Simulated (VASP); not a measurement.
ZnS (relaxed from the wurtzite structure, space group P6_3mc) is relaxed at rising pressure, each step from the one before. Symmetry mostly holds the structure type, and other phases were not tried. The mesh follows the cell, and a change of mesh leaves a small step in the series.

```yaml
crystal:
  lattice:
    - [3.78728, 0.00000, 0.00000]
    - [-1.89364, 3.27988, 0.00000]
    - [0.00000, 0.00000, 6.20893]
  atoms:
    - { symbol: Zn, position: [0.33333, 0.66667, 0.00021] }
    - { symbol: Zn, position: [0.66667, 0.33333, 0.50021] }
    - { symbol: S, position: [0.33333, 0.66667, 0.37479] }
    - { symbol: S, position: [0.66667, 0.33333, 0.87479] }
```

All values below come from PBEsol GGA, VASP's PBE PAW potentials (set 64) (plane waves; VASP). Run with 500 eV cut-off, 7×7×4 Γ-centred mesh, Gaussian smearing of 0.050 eV, potentials Zn S.

| P (GPa) | V (Å³/atom) | H − H(0) (eV/atom) | space group | k-mesh |
|---|---|---|---|---|
| 0 | 19.28 | 0.000 | P6_3mc | 7×7×4 |
| 5 | 18.22 | 0.584 | P6_3mc | 7×7×4 |
| 10 | 17.39 | 1.140 | P6_3mc | 7×7×4 |
| 20 | 16.19 | 2.187 | P6_3mc | 7×7×4 |
| 30 | 15.29 | 3.168 | P6_3mc | 7×7×4 |
| 45 | 14.29 | 4.551 | P6_3mc | 8×8×4 |

Pressures at which the relaxation failed are left out.

The structure was generated: ZnS was put into the wurtzite type (P6_3mc), which need not be its known phase.
